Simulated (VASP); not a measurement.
Data:

```yaml
crystal:
  lattice:
    - [3.94255, 0.00000, 0.00000]
    - [0.00000, 3.94255, 0.00000]
    - [0.00000, 0.00000, 3.94255]
  atoms:
    - { symbol: Sr, position: [0.00000, 0.00000, 0.00000] }
    - { symbol: Ti, position: [0.50000, 0.50000, 0.50000] }
    - { symbol: O, position: [0.50000, 0.00000, 0.50000] }
    - { symbol: O, position: [0.00000, 0.50000, 0.50000] }
    - { symbol: O, position: [0.50000, 0.50000, 0.00000] }
```

These are PBE GGA, VASP's PBE PAW potentials (set 64) (plane waves; VASP) values and carry that method's errors. Run with 600 eV cut-off, 8×8×8 Γ-centred mesh, Gaussian smearing of 0.050 eV, potentials Sr_sv Ti_sv O.

Each row applies one change to this cell, which was relaxed at other settings and keeps the small stress of the first row; at a fixed cut-off the stress holds a Pulay part, so it need not integrate to ΔE exactly. Stress is in GPa, positive when the cell is compressed; gaps are those on the k-mesh, and 0.00 means metallic.

```json
[
 {"change": "none", "ΔE (meV/atom)": "0.0", "σxx": "-0.34", "σyy": "-0.34", "σzz": "-0.34", "largest shear component, with its sign (GPa)": "0.00", "largest force (eV/Å)": "0.000", "gap (eV)": "1.80"},
 {"change": "uniaxial strain of +0.5 % along z", "ΔE (meV/atom)": "0.3", "σxx": "-0.84", "σyy": "-0.84", "σzz": "-1.87", "largest shear component, with its sign (GPa)": "0.00", "largest force (eV/Å)": "0.000", "gap (eV)": "1.78"},
 {"change": "uniaxial strain of -0.5 % along z", "ΔE (meV/atom)": "0.3", "σxx": "0.13", "σyy": "0.13", "σzz": "1.24", "largest shear component, with its sign (GPa)": "0.00", "largest force (eV/Å)": "0.000", "gap (eV)": "1.80"},
 {"change": "uniaxial strain of +1.0 % along z", "ΔE (meV/atom)": "1.1", "σxx": "-1.31", "σyy": "-1.31", "σzz": "-3.30", "largest shear component, with its sign (GPa)": "0.00", "largest force (eV/Å)": "0.000", "gap (eV)": "1.76"},
 {"change": "uniaxial strain of -1.0 % along z", "ΔE (meV/atom)": "1.2", "σxx": "0.64", "σyy": "0.64", "σzz": "2.92", "largest shear component, with its sign (GPa)": "0.00", "largest force (eV/Å)": "0.000", "gap (eV)": "1.80"},
 {"change": "uniaxial strain of +1.5 % along z", "ΔE (meV/atom)": "2.5", "σxx": "-1.76", "σyy": "-1.76", "σzz": "-4.66", "largest shear component, with its sign (GPa)": "0.00", "largest force (eV/Å)": "0.000", "gap (eV)": "1.75"},
 {"change": "uniaxial strain of -1.5 % along z", "ΔE (meV/atom)": "2.8", "σxx": "1.15", "σyy": "1.15", "σzz": "4.69", "largest shear component, with its sign (GPa)": "0.00", "largest force (eV/Å)": "0.000", "gap (eV)": "1.80"},
 {"change": "uniaxial strain of +2.0 % along z", "ΔE (meV/atom)": "4.4", "σxx": "-2.21", "σyy": "-2.21", "σzz": "-5.94", "largest shear component, with its sign (GPa)": "0.00", "largest force (eV/Å)": "0.000", "gap (eV)": "1.73"},
 {"change": "uniaxial strain of -2.0 % along z", "ΔE (meV/atom)": "5.1", "σxx": "1.68", "σyy": "1.68", "σzz": "6.57", "largest shear component, with its sign (GPa)": "0.00", "largest force (eV/Å)": "0.000", "gap (eV)": "1.81"},
 {"change": "uniaxial strain of +2.5 % along z", "ΔE (meV/atom)": "6.8", "σxx": "-2.64", "σyy": "-2.64", "σzz": "-7.16", "largest shear component, with its sign (GPa)": "0.00", "largest force (eV/Å)": "0.000", "gap (eV)": "1.71"},
 {"change": "uniaxial strain of -2.5 % along z", "ΔE (meV/atom)": "8.1", "σxx": "2.21", "σyy": "2.21", "σzz": "8.54", "largest shear component, with its sign (GPa)": "0.00", "largest force (eV/Å)": "0.000", "gap (eV)": "1.81"},
 {"change": "uniaxial strain of +3.0 % along z", "ΔE (meV/atom)": "9.6", "σxx": "-3.06", "σyy": "-3.06", "σzz": "-8.30", "largest shear component, with its sign (GPa)": "0.00", "largest force (eV/Å)": "0.000", "gap (eV)": "1.69"},
 {"change": "uniaxial strain of -3.0 % along z", "ΔE (meV/atom)": "11.9", "σxx": "2.76", "σyy": "2.76", "σzz": "10.61", "largest shear component, with its sign (GPa)": "0.00", "largest force (eV/Å)": "0.000", "gap (eV)": "1.81"}
]
```

Failed runs are left out, and for metals the shear rows, which the mesh's noise covers.

The compound is SrTiO3 in the cubic perovskite structure, the ideal cubic form; the compound is cubic at room temperature and distorts at low temperature. In every row symmetry holds the atoms on their ideal sites in the five-atom cell, so the forces vanish and neither polar displacements nor octahedral rotations can develop under the strain.
